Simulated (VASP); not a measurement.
OSZICAR of a VASP run on Pt:

### OSZICAR
```
       N       E                     dE             d eps       ncg     rms          rms(c)
DAV:   1     0.504896596262E+03    0.50490E+03   -0.39357E+04 12552   0.130E+03
DAV:   2    -0.382295469175E+02   -0.54313E+03   -0.51737E+03 13682   0.313E+02
DAV:   3    -0.577603832991E+02   -0.19531E+02   -0.18485E+02 13782   0.554E+01
DAV:   4    -0.580827254840E+02   -0.32234E+00   -0.32065E+00 13584   0.700E+00
DAV:   5    -0.580885356068E+02   -0.58101E-02   -0.58082E-02 13678   0.883E-01    0.390E+01
DAV:   6    -0.550918658599E+02    0.29967E+01   -0.65254E+00 12660   0.127E+01    0.207E+01
DAV:   7    -0.550152905174E+02    0.76575E-01   -0.28105E+00 13610   0.825E+00    0.853E+00
DAV:   8    -0.574248197783E+02   -0.24095E+01   -0.12881E+01 16644   0.195E+01    0.180E+01
DAV:   9    -0.547542703737E+02    0.26705E+01   -0.54906E+00 15220   0.136E+01    0.396E+00
DAV:  10    -0.547312896933E+02    0.22981E-01   -0.73631E-01 13434   0.474E+00    0.314E+00
DAV:  11    -0.547089452946E+02    0.22344E-01   -0.25022E-01 13306   0.291E+00    0.163E+00
DAV:  12    -0.546983884899E+02    0.10557E-01   -0.22128E-02 13308   0.865E-01    0.888E-01
DAV:  13    -0.546983356448E+02    0.52845E-04   -0.17674E-03 13536   0.207E-01    0.749E-01
DAV:  14    -0.546966059455E+02    0.17297E-02   -0.41758E-03 14370   0.343E-01    0.192E-01
DAV:  15    -0.546965988596E+02    0.70859E-05   -0.26319E-04 13202   0.869E-02    0.120E-01
DAV:  16    -0.546966122035E+02   -0.13344E-04   -0.15627E-04 13216   0.703E-02    0.124E-01
DAV:  17    -0.546965840166E+02    0.28187E-04   -0.29122E-05  7228   0.275E-02    0.806E-02
DAV:  18    -0.546965553640E+02    0.28653E-04   -0.12702E-04  8068   0.567E-02    0.149E-02
DAV:  19    -0.546965556168E+02   -0.25281E-06   -0.68447E-06  6522   0.140E-02
   1 F= -.54696556E+02 E0= -.54695222E+02  d E =-.400163E-02
```

### Question
Which electronic solver shows in the log?

### Answer
It is blocked Davidson (ALGO = Normal, or the opening steps of other solvers). The INCAR had ALGO = Normal.

### Question
Can the final energy be trusted as converged?

### Answer
Only in part: self-consistency was reached, but the highest band is occupied at some k-points, so the energy should be checked with more bands. It stopped with EDIFF = 1E-5, NELM = 100 (PBE GGA, plane waves, VASP's PBE PAW potentials (set 64)).

The cell is a supercell of nine (111) layers of fcc Pt, slid along <112> at one plane and not relaxed, so this is not the energy of perfect fcc Pt. VASP warned that the highest band is occupied, so more bands are needed.
